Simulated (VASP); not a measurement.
The input files of a VASP run:

File POSCAR:
```
ErGe2
1
    4.4399897645     0.0000000000     0.0000000000
   -2.2199603601     3.8451348817     0.0000000000
    0.0000000000     0.0000000000     4.8074217994
Er Ge
1 2
Direct
  0.0000000000   0.0000000000   0.0000000000
  0.3333330000   0.6666670000   0.5000000000
  0.6666670000   0.3333330000   0.5000000000
```

KPOINTS:
```
Automatic mesh
0
Gamma
6 6 5
0 0 0
```

### INCAR
```
SYSTEM = ErGe2
PREC = Accurate
ENCUT = 400
EDIFF = 1E-6
NELM = 100
ALGO = Normal
LREAL = .FALSE.
LASPH = .TRUE.
ISMEAR = 1
SIGMA = 0.1
GGA = PE
LMAXMIX = 6
LWAVE = .FALSE.
LCHARG = .FALSE.
ISIF = 2
```

POTCAR, in this order: Er_3 Ge_d (PBE.64 set). Program: vasp_std.

**Question.** One choice in this input is risky. Which, and does it do harm here?

**Answer.** The risk: the lattice vectors carry noise near SYMPREC. Here it does no harm: the run (PBE GGA, plane waves, VASP's PBE PAW potentials (set 64)) converges to the same energy and pressure as with the safe setting.
OSZICAR:
```
       N       E                     dE             d eps       ncg     rms          rms(c)
DAV:   1     0.248315710206E+03    0.24832E+03   -0.16623E+04  1172   0.302E+03
DAV:   2     0.197986025535E+02   -0.22852E+03   -0.22608E+03  1420   0.728E+02
DAV:   3    -0.118248506261E+02   -0.31623E+02   -0.31161E+02  1342   0.173E+02
DAV:   4    -0.140852310806E+02   -0.22604E+01   -0.21396E+01  1240   0.402E+01
DAV:   5    -0.142975204830E+02   -0.21229E+00   -0.21196E+00  1492   0.968E+00    0.101E+01
DAV:   6    -0.138080828128E+02    0.48944E+00   -0.16711E+00  1688   0.181E+01    0.692E+00
DAV:   7    -0.137942949500E+02    0.13788E-01   -0.32655E-01  1502   0.548E+00    0.306E+00
DAV:   8    -0.137973568263E+02   -0.30619E-02   -0.88514E-02  1440   0.228E+00    0.228E-01
DAV:   9    -0.137931990594E+02    0.41578E-02   -0.31786E-02  1432   0.147E+00    0.115E-01
DAV:  10    -0.137929010435E+02    0.29802E-03   -0.16782E-03  1438   0.470E-01    0.689E-02
DAV:  11    -0.137929195220E+02   -0.18479E-04   -0.54519E-04  1464   0.141E-01    0.515E-02
DAV:  12    -0.137929058173E+02    0.13705E-04   -0.64801E-05  1430   0.669E-02    0.201E-02
DAV:  13    -0.137929057937E+02    0.23609E-07   -0.65242E-06   870   0.200E-02
   1 F= -.13792906E+02 E0= -.13792066E+02  d E =-.251894E-02
```

The structure was generated: ErGe2 was put into the AlB2 type (P6/mmm), which need not be its known phase. The cell was not relaxed at this level. The electron count is odd and the run is not spin-polarised, which forces a metal. The 4f electrons are frozen in the core of the lanthanide potential, so the 4f levels and their magnetism are missing.
